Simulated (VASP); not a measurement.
# Cr monolayer on Nb(110) in VASP

Aim: model Cr monolayer on Nb(110) by a slab and find how far its highest filled level lies below the vacuum.

Main program and level: VASP 6.6.1; PBE, spin-polarised from a ferromagnetic start; plane waves and PAW (Nb_pv, Cr).

**1. Starting point**

The cell holds 10 atoms: 8 Nb and 2 Cr. Cell: a = 4.667 Å, b = 3.300 Å, c = 26.120 Å, α = 90.0°, β = 90.0°, γ = 90.0°. Vacuum lies along c.

**2. Surface relaxation**

All atoms relax at the fixed cell.

INCAR reads:

```
SYSTEM = Nb4Cr
PREC = Normal
ENCUT = 300
EDIFF = 1E-05
NELM = 120
ISMEAR = -1
SIGMA = 0.1
LREAL = .FALSE.
ALGO = Fast
GGA = PE
NBANDS = 71
ISPIN = 2
MAGMOM = 0 0 0 0 0 0 0 0 3 3
LASPH = .TRUE.
LMAXMIX = 4
LORBIT = 11
LWAVE = .FALSE.
LCHARG = .FALSE.
KPAR = 4
IBRION = 2
NSW = 40
ISIF = 2
EDIFFG = -0.03
POTIM = 0.4
MAXMIX = 40
IDIPOL = 3
LDIPOL = .TRUE.
DIPOL = 0.5 0.5 0.502
```

POSCAR reads:

```
Nb4Cr
1.0
    4.6669047558      0.0000000000      0.0000000000
    0.0000000000      3.3000000000      0.0000000000
    0.0000000000      0.0000000000     26.1203839893
Nb Cr
8 2
Direct
    0.0000000000      0.0000000000      0.3254163493
    0.5000000000      0.5000000000      0.3254163493
    0.0000000000      0.5000000000      0.4147508851
    0.5000000000      0.0000000000      0.4147508851
    0.0000000000      0.0000000000      0.5040854208
    0.5000000000      0.5000000000      0.5040854208
    0.0000000000      0.5000000000      0.5934199566
    0.5000000000      0.0000000000      0.5934199566
    0.0000000000      0.0000000000      0.6745836507
    0.5000000000      0.5000000000      0.6745836507
```

KPOINTS reads:

```
Automatic mesh
0
Gamma
6 8 1
0 0 0
```

The projector-augmented-wave data sets are Nb_pv and Cr (PBE family, release 64).

On the command line:

```bash
mpirun -np 4 vasp_std
```

Output:

```text
[banner, memory and clock lines left out]
running    4 mpi-ranks, on    1 nodes
 distrk:  each k-point on    1 cores,    4 groups
 distr:  one band on    1 cores,    1 groups

 POSCAR found type information on POSCAR NbCr
 POSCAR found :  2 types and      10 ions
 LDA part: xc-table for (Slater+PW92), standard interpolation
 POSCAR, INCAR and KPOINTS ok, starting setup
 FFT: planning ... GRIDC
 FFT: planning ... GRID_SOFT
 FFT: planning ... GRID
 WAVECAR not read
 entering main loop
       N       E                     dE             d eps       ncg     rms          rms(c)
DAV:   1     0.892843922186E+03    0.89284E+03   -0.39376E+04  6968   0.900E+02
DAV:   2    -0.337832456374E+02   -0.92663E+03   -0.88182E+03  6125   0.492E+02
DAV:   3    -0.104151393334E+03   -0.70368E+02   -0.64358E+02  8504   0.119E+02
DAV:   4    -0.109486017004E+03   -0.53346E+01   -0.51224E+01  8840   0.333E+01
DAV:   5    -0.109827571317E+03   -0.34155E+00   -0.33624E+00  9376   0.748E+00    0.576E+01
RMM:   6    -0.416916688207E+03   -0.30709E+03   -0.41940E+02  7351   0.125E+02    0.164E+02
RMM:   7    -0.244087911283E+03    0.17283E+03   -0.11787E+02  7027   0.556E+01    0.877E+01
RMM:   8    -0.141891416537E+03    0.10220E+03   -0.10851E+02  6332   0.543E+01    0.444E+01
RMM:   9    -0.295462306108E+03   -0.15357E+03   -0.10266E+02  7331   0.471E+01    0.557E+01
RMM:  10    -0.119399052982E+03    0.17606E+03   -0.30952E+01  6458   0.269E+01    0.409E+01
RMM:  11    -0.926222935021E+02    0.26777E+02   -0.12135E+01  6373   0.160E+01    0.242E+01
RMM:  12    -0.913206957399E+02    0.13016E+01   -0.50189E+00  6948   0.726E+00    0.187E+01
RMM:  13    -0.914175090897E+02   -0.96813E-01   -0.19785E+00  7519   0.315E+00    0.166E+01
RMM:  14    -0.904777012323E+02    0.93981E+00   -0.13279E+00  7016   0.402E+00    0.127E+01
RMM:  15    -0.905263062890E+02   -0.48605E-01   -0.54114E-01  8080   0.170E+00    0.127E+01
RMM:  16    -0.904182439278E+02    0.10806E+00   -0.13956E-01  7458   0.100E+00    0.130E+01
RMM:  17    -0.905127748125E+02   -0.94531E-01   -0.74896E-02  7361   0.759E-01    0.132E+01
RMM:  18    -0.907019802296E+02   -0.18921E+00   -0.61971E-01  8626   0.335E+00    0.112E+01
RMM:  19    -0.907374813662E+02   -0.35501E-01   -0.22380E-01  7634   0.930E-01    0.116E+01
RMM:  20    -0.923005614240E+02   -0.15631E+01   -0.30155E+00  9681   0.711E+00    0.992E+00
RMM:  21    -0.923107572547E+02   -0.10196E-01   -0.41276E-01  8376   0.246E+00    0.106E+01
RMM:  22    -0.928658038122E+02   -0.55505E+00   -0.26359E-01  7896   0.128E+00    0.956E+00
RMM:  23    -0.933787152242E+02   -0.51291E+00   -0.56719E-01  8504   0.200E+00    0.829E+00
RMM:  24    -0.938073174141E+02   -0.42860E+00   -0.10029E+00  8980   0.250E+00    0.569E+00
RMM:  25    -0.940741159525E+02   -0.26680E+00   -0.45491E-01  8455   0.154E+00    0.535E+00
RMM:  26    -0.941807119319E+02   -0.10660E+00   -0.22481E-01  8206   0.868E-01    0.465E+00
RMM:  27    -0.941947600914E+02   -0.14048E-01   -0.66725E-02  8559   0.405E-01    0.470E+00
RMM:  28    -0.941919771656E+02    0.27829E-02   -0.23487E-02  7310   0.219E-01    0.475E+00
RMM:  29    -0.941863879468E+02    0.55892E-02   -0.11090E-02  7195   0.169E-01    0.486E+00
RMM:  30    -0.942078674319E+02   -0.21479E-01   -0.20842E-02  7809   0.419E-01    0.454E+00
[...]
RMM:  43    -0.943436363123E+02   -0.43339E-02   -0.41207E-03  8278   0.170E-01    0.521E-01
RMM:  44    -0.943452238842E+02   -0.15876E-02   -0.32629E-03  8281   0.186E-01    0.350E-01
RMM:  45    -0.943461198113E+02   -0.89593E-03   -0.14775E-03  7638   0.109E-01    0.262E-01
RMM:  46    -0.943447356901E+02    0.13841E-02   -0.34713E-03  8494   0.202E-01    0.201E-01
RMM:  47    -0.943450077663E+02   -0.27208E-03   -0.73307E-04  6720   0.900E-02    0.139E-01
RMM:  48    -0.943457149510E+02   -0.70718E-03   -0.50983E-04  6273   0.617E-02    0.108E-01
RMM:  49    -0.943460560522E+02   -0.34110E-03   -0.30449E-04  6004   0.385E-02    0.783E-02
RMM:  50    -0.943462377454E+02   -0.18169E-03   -0.13319E-04  5674   0.360E-02    0.415E-02
RMM:  51    -0.943463478781E+02   -0.11013E-03   -0.12688E-04  5679   0.305E-02    0.210E-02
RMM:  52    -0.943463844061E+02   -0.36528E-04   -0.27183E-05  4407   0.259E-02    0.169E-02
RMM:  53    -0.943464236456E+02   -0.39240E-04   -0.11765E-05  3888   0.133E-02    0.831E-03
RMM:  54    -0.943464313762E+02   -0.77307E-05   -0.53398E-06  3672   0.117E-02
   1 F= -.94346431E+02 E0= -.94121938E+02  d E =-.943464E+02  mag=     6.2171
 curvature:   0.00 expect dE= 0.000E+00 dE for cont linesearch  0.000E+00
 trial: gam= 0.00000 g(F)=  0.398E-01 g(S)=  0.000E+00 ort = 0.000E+00 (trialstep = 0.100E+01)
 search vector abs. value=  0.398E-01
 bond charge predicted
       N       E                     dE             d eps       ncg     rms          rms(c)
DAV:   1    -0.943002148456E+02    0.46209E-01   -0.49738E+00  7376   0.158E+01    0.110E+00
RMM:   2    -0.943275664293E+02   -0.27352E-01   -0.68436E-01  7588   0.422E+00    0.902E-01
RMM:   3    -0.943551814029E+02   -0.27615E-01   -0.15075E-01  7915   0.189E+00    0.687E-01
RMM:   4    -0.943623367460E+02   -0.71553E-02   -0.18803E-02  6714   0.790E-01    0.464E-01
RMM:   5    -0.943776374899E+02   -0.15301E-01   -0.12102E-02  7000   0.356E-01    0.317E-01
RMM:   6    -0.943782487090E+02   -0.61122E-03   -0.61183E-03  6979   0.248E-01    0.206E-01
RMM:   7    -0.943784179400E+02   -0.16923E-03   -0.15414E-03  7161   0.140E-01    0.161E-01
RMM:   8    -0.943787577058E+02   -0.33977E-03   -0.52788E-04  6543   0.818E-02    0.111E-01
RMM:   9    -0.943789220080E+02   -0.16430E-03   -0.28501E-04  6763   0.668E-02    0.747E-02
RMM:  10    -0.943793783127E+02   -0.45630E-03   -0.40649E-04  6914   0.678E-02    0.506E-02
RMM:  11    -0.943793564009E+02    0.21912E-04   -0.15850E-04  6164   0.375E-02    0.320E-02
RMM:  12    -0.943793439035E+02    0.12497E-04   -0.33967E-05  4397   0.246E-02    0.223E-02
RMM:  13    -0.943793590039E+02   -0.15100E-04   -0.11573E-05  3825   0.208E-02    0.121E-02
RMM:  14    -0.943793950521E+02   -0.36048E-04   -0.57195E-06  3634   0.133E-02    0.876E-03
RMM:  15    -0.943793995084E+02   -0.44562E-05   -0.33118E-06  3556   0.110E-02
   2 F= -.94379400E+02 E0= -.94153179E+02  d E =-.329681E-01  mag=     6.0886
[...]
3 F= -.94402910E+02 E0= -.94172190E+02  d E =-.564784E-01  mag=     5.8034
[...]
4 F= -.94402967E+02 E0= -.94172563E+02  d E =-.565361E-01  mag=     5.8224
[...]
5 F= -.94402993E+02 E0= -.94172435E+02  d E =-.565612E-01  mag=     5.8129
[...]
6 F= -.94403542E+02 E0= -.94172761E+02  d E =-.549238E-03  mag=     5.7891
 trial-energy change:   -0.000549  1 .order   -0.000541   -0.000666   -0.000417
 step:   3.6555(harm=  3.6555)  dis= 0.00457  next Energy=   -94.403883 (dE=-0.891E-03)
 bond charge predicted
       N       E                     dE             d eps       ncg     rms          rms(c)
DAV:   1    -0.943994394746E+02    0.40979E-02   -0.30560E-01  6752   0.382E+00    0.273E-01
RMM:   2    -0.944028104862E+02   -0.33710E-02   -0.31814E-02  7278   0.951E-01    0.952E-02
RMM:   3    -0.944037291405E+02   -0.91865E-03   -0.70088E-03  8016   0.393E-01    0.352E-02
RMM:   4    -0.944038675215E+02   -0.13838E-03   -0.84657E-04  8038   0.136E-01    0.855E-03
RMM:   5    -0.944038753899E+02   -0.78685E-05   -0.82887E-05  5476   0.420E-02
   7 F= -.94403875E+02 E0= -.94172689E+02  d E =-.882819E-03  mag=     5.7481
 curvature:  -1.91 expect dE=-0.114E-03 dE for cont linesearch -0.107E-04
 trial: gam= 0.15455 g(F)=  0.598E-04 g(S)=  0.000E+00 ort =-0.534E-04 (trialstep = 0.182E+01)
 search vector abs. value=  0.554E-04
 reached required accuracy - stopping structural energy minimisation
```

Elapsed: 15 min, on 4 MPI ranks of Intel Xeon Platinum 8175M at 2.50GHz (Skylake/Cascade Lake), shared host; peak memory 1.8 GiB.

Lines that name or quote the potential files are left out of all logs, and their timing lines are given in words.

OUTCAR, selected parts (step 2):

```text
ion  position               nearest neighbor table
   1  0.000  0.000  0.325-   2 2.86   2 2.86   2 2.86   2 2.86   3 2.86   3 2.86   4 3.30   4 3.30

  LATTYP: Found a simple orthorhombic cell.
 ALAT       =     3.3000000000
 B/A-ratio  =     1.4142135624
 C/A-ratio  =     7.9152678755

 Subroutine GETGRP returns: Found  4 space group operations
 (whereof  4 operations were pure point group operations)

The static configuration has the point symmetry C_2v.

 Found     20 irreducible k-points:

   k-points           NKPTS =     20   k-points in BZ     NKDIM =     20   number of bands    NBANDS=     71

   dimension x,y,z NGX =    20 NGY =   14 NGZ =  112
   dimension x,y,z NGXF=    40 NGYF=   28 NGZF=  224

   ENCUT  =  300.0 eV  22.05 Ry    4.70 a.u.   6.59  4.66 36.89*2*pi/ulx,y,z

   NELECT =     100.0000    total number of electrons

 k-points in reciprocal lattice and weights: Automatic mesh
   0.00000000  0.00000000  0.00000000       0.021
   0.16666667  0.00000000  0.00000000       0.042
   0.33333333  0.00000000  0.00000000       0.042
   0.50000000  0.00000000  0.00000000       0.021
   0.00000000  0.12500000  0.00000000       0.042
   0.16666667  0.12500000  0.00000000       0.083
   0.33333333  0.12500000  0.00000000       0.083
   0.50000000  0.12500000  0.00000000       0.042
   0.00000000  0.25000000  0.00000000       0.042
[...]
0.33333333  0.50000000  0.00000000       0.042
   0.50000000  0.50000000  0.00000000       0.021

 dipolmoment           0.000000      0.000000     -0.081280 electrons x Angstroem

 average (electrostatic) potential at core
       1 -40.2976       2 -40.2976       3 -40.0203       4 -40.0203       5 -40.0287
       6 -40.0287       7 -40.1426       8 -40.1426       9 -48.4655      10 -48.4655

 E-fermi :   0.0624

 spin component 1
 k-point     1 :       0.0000    0.0000    0.0000
  band No.  band energies     occupation
    ...
     46      -0.5346      0.99745
     47      -0.3667      0.98649
     48      -0.3631      0.98601
     49      -0.2928      0.97212
     50      -0.1034      0.84003
     51       0.1021      0.40204
     52       0.1625      0.26880
     53       0.3806      0.03983
     54       0.5302      0.00921
     55       0.5559      0.00714
    ...

 k-point     2 :       0.1667    0.0000    0.0000
  band No.  band energies     occupation
    ...
     46      -0.7407      0.99967
     47      -0.5026      0.99649
     48      -0.2994      0.97387
     49      -0.1854      0.92256
     50      -0.1234      0.86501
     51       0.1819      0.23244
     52       0.2914      0.09199
     53       0.3706      0.04387
     54       0.3949      0.03471
     55       0.4479      0.02073
    ...

 k-point     3 :       0.3333    0.0000    0.0000
  band No.  band energies     occupation
    ...
     48      -0.3996      0.99025
     49      -0.2844      0.96976
     50      -0.2500      0.95789
     51      -0.0144      0.68317
     52       0.0118      0.62385
     53       0.1889      0.22016
     54       0.2335      0.15307
     55       0.5198      0.01022
     56       0.6637      0.00244
     57       0.7006      0.00169
    ...

 k-point     4 :       0.5000    0.0000    0.0000
  band No.  band energies     occupation
    ...
     48      -0.6691      0.99933
     49      -0.2702      0.96531
     50      -0.2702      0.96531
     51       0.0258      0.59054
     52       0.0258      0.59054
     53       0.2510      0.13165
     54       0.2510      0.13165
     55       0.7350      0.00120
     56       0.7350      0.00120
     57       0.9740      0.00011
    ...

 k-point     5 :       0.0000    0.1250    0.0000
  band No.  band energies     occupation
    ...
     47      -0.5798      0.99838
     48      -0.5525      0.99787
     49      -0.3469      0.98358
     50      -0.2244      0.94623
     51       0.0180      0.60931
     52       0.0857      0.44212
     53       0.1262      0.34574
     54       0.1521      0.28974
     55       0.2674      0.11408
     56       0.6319      0.00335
    ...

 k-point     6 :       0.1667    0.1250    0.0000
  band No.  band energies     occupation
    ...
     48      -0.4605      0.99467
     49      -0.3928      0.98956
     50      -0.2508      0.95819
     51      -0.0650      0.78139
     52       0.0424      0.54985
     53       0.1402      0.31485
     54       0.2203      0.17088
     55       0.3537      0.05153
     56       0.6762      0.00215
     57       0.8057      0.00059
    ...

  Total       -3.2527916     -2.6830671     -0.7393603      0.0000000      0.0000000      0.0000000
  in kB      -12.9552078    -10.6861111     -2.9447219      0.0000000      0.0000000      0.0000000
  external PRESSURE =      -8.8620136 kB  Pullay stress =       0.0000000 kB

  energy-cutoff  :      300.00
  volume of cell :      402.27
      direct lattice vectors                 reciprocal lattice vectors
     4.666904756  0.000000000  0.000000000     0.214274782  0.000000000  0.000000000
     0.000000000  3.300000000  0.000000000     0.000000000  0.303030303  0.000000000
     0.000000000  0.000000000 26.120383989     0.000000000  0.000000000  0.038284276

 POSITION                                       TOTAL-FORCE (eV/Angst)
 -----------------------------------------------------------------------------------
      0.00000      0.00000      8.51715         0.000000      0.000000      0.004847
      2.33345      1.65000      8.51715         0.000000      0.000000      0.004847
      0.00000      1.65000     10.79399         0.000000     -0.000000     -0.003339
      2.33345      0.00000     10.79399         0.000000      0.000000     -0.003339
      0.00000      0.00000     13.17510        -0.000000      0.000000      0.014779
      2.33345      1.65000     13.17510        -0.000000      0.000000      0.014779
      0.00000      1.65000     15.55483         0.000000     -0.000000     -0.022083
      2.33345      0.00000     15.55483         0.000000      0.000000     -0.022083
      0.00000      0.00000     17.58003         0.000000      0.000000      0.005796
      2.33345      1.65000     17.58003         0.000000      0.000000      0.005796
 -----------------------------------------------------------------------------------
    total drift:                               -0.000000     -0.000000     -0.013153

  FREE ENERGIE OF THE ION-ELECTRON SYSTEM (eV)
  ---------------------------------------------------
  free  energy   TOTEN  =       -94.4038753899 eV

  energy  without entropy=      -93.9415022684  energy(sigma->0) =      -94.17268883

 reached required accuracy - stopping structural energy minimisation

 vacuum level on the upper side and lower side of the slab         3.556         4.541

 total charge
# of ion       s       p       d       tot
------------------------------------------
    1        0.415   6.193   3.098   9.707
    2        0.415   6.193   3.098   9.707
    3        0.426   6.310   3.111   9.847
    4        0.426   6.310   3.111   9.847
    5        0.419   6.301   3.084   9.803
    6        0.419   6.301   3.084   9.803
    7        0.430   6.313   3.122   9.865
    8        0.430   6.313   3.122   9.865
    9        0.455   0.348   4.247   5.050
   10        0.455   0.348   4.247   5.050
--------------------------------------------------
tot          4.290  50.929  33.325  88.544

 magnetization (x)
# of ion       s       p       d       tot
------------------------------------------
    1        0.000  -0.000  -0.003  -0.003
    2        0.000  -0.000  -0.003  -0.003
    3       -0.001   0.001  -0.009  -0.009
    4       -0.001   0.001  -0.009  -0.009
    5        0.003  -0.000   0.016   0.019
    6        0.003  -0.000   0.016   0.019
    7       -0.013  -0.008  -0.329  -0.350
    8       -0.013  -0.008  -0.329  -0.350
    9        0.031   0.048   2.851   2.930
   10        0.031   0.048   2.851   2.930
--------------------------------------------------
tot          0.042   0.081   5.052   5.175

[... 6 further parts left out ...]
```

The magnetic state follows from one typed start and may not be the lowest. The data set Cr keeps the semicore shell frozen, which is cheaper and a little less accurate. The run keeps the 4 symmetry operations of its start, so it cannot find a distortion of lower symmetry.

Relaxation path:

| step | energy less that of the first step (eV) | largest force (eV/Å) |
| --- | --- | --- |
| 1 | 0.0000 | 0.4634 |
| 2 | -0.0330 | 0.3094 |
| 3 | -0.0565 | 0.0562 |
| 4 | -0.0565 | 0.0434 |
| 5 | -0.0566 | 0.0520 |
| 6 | -0.0571 | 0.0317 |
| 7 | -0.0574 | 0.0221 |

The atoms that moved most (Å):

| atom | dx | dy | dz | length |
| --- | --- | --- | --- | --- |
| Nb7 | 0.000 | 0.000 | 0.054 | 0.054 |
| Nb8 | 0.000 | 0.000 | 0.054 | 0.054 |
| Cr10 | 0.000 | 0.000 | -0.040 | 0.040 |
| Cr9 | 0.000 | 0.000 | -0.040 | 0.040 |
| Nb4 | 0.000 | 0.000 | -0.039 | 0.039 |
| Nb3 | 0.000 | 0.000 | -0.039 | 0.039 |
| Nb1 | 0.000 | 0.000 | 0.017 | 0.017 |
| Nb2 | 0.000 | 0.000 | 0.017 | 0.017 |

Final coordinates:

```
Nb Cr
1.0
     4.66690    0.00000    0.00000
     0.00000    3.30000    0.00000
     0.00000    0.00000   26.12038
Nb Cr
8 2
Direct
  0.00000 0.00000 0.32607
  0.50000 0.50000 0.32607
  0.00000 0.50000 0.41324
  0.50000 0.00000 0.41324
  0.00000 0.00000 0.50440
  0.50000 0.50000 0.50440
  0.00000 0.50000 0.59551
  0.50000 0.00000 0.59551
  0.00000 0.00000 0.67304
  0.50000 0.50000 0.67304
```

Numbers from this step:

```
electronic cycles                                 : 115
electrons                                         : 100
free energy (TOTEN)                               : -94.4039 eV
energy at zero smearing                           : -94.1727 eV
Fermi energy                                      : 0.0624 eV
moment of the cell, from the last line of the log : 5.748 μB
metallic                                          : yes
dipole moment                                     : 0, 0, -0.08128 e·Å
```

Spin moment in the PAW sphere by atom:

| atom | spin moment in the PAW sphere (μB) |
| --- | --- |
| Nb1 | 0.00 |
| Nb2 | 0.00 |
| Nb3 | -0.01 |
| Nb4 | -0.01 |
| Nb5 | 0.02 |
| Nb6 | 0.02 |
| Nb7 | -0.35 |
| Nb8 | -0.35 |
| Cr9 | 2.93 |
| Cr10 | 2.93 |

The run ended after 7 ionic steps, 0.057 eV below its first step, once the forces on the free atoms met EDIFFG = -0.03.

VASP counts the dipole in electrons times Å, so a positive number points the physical dipole along −c.

[end of part 1 of 3]

[Lines on the potential files, build, host, timing and source positions are cut from VASP's logs without a mark.]

[Logs are printed without paths, hosts, clocks, repeated set-up lines and the standing remarks that a program may print on its own settings, such as how far it seeks lower states.]

[Hosts, paths, dates, database ids (printed as entryN), source tags and the programs' standing remarks are cut or masked in the printed files.]

[Runs that stopped without an error message from VASP are left out.]

[In band tables of VASP the shares of atoms and orbitals are scaled to a sum of 1 inside the atoms' spheres.]
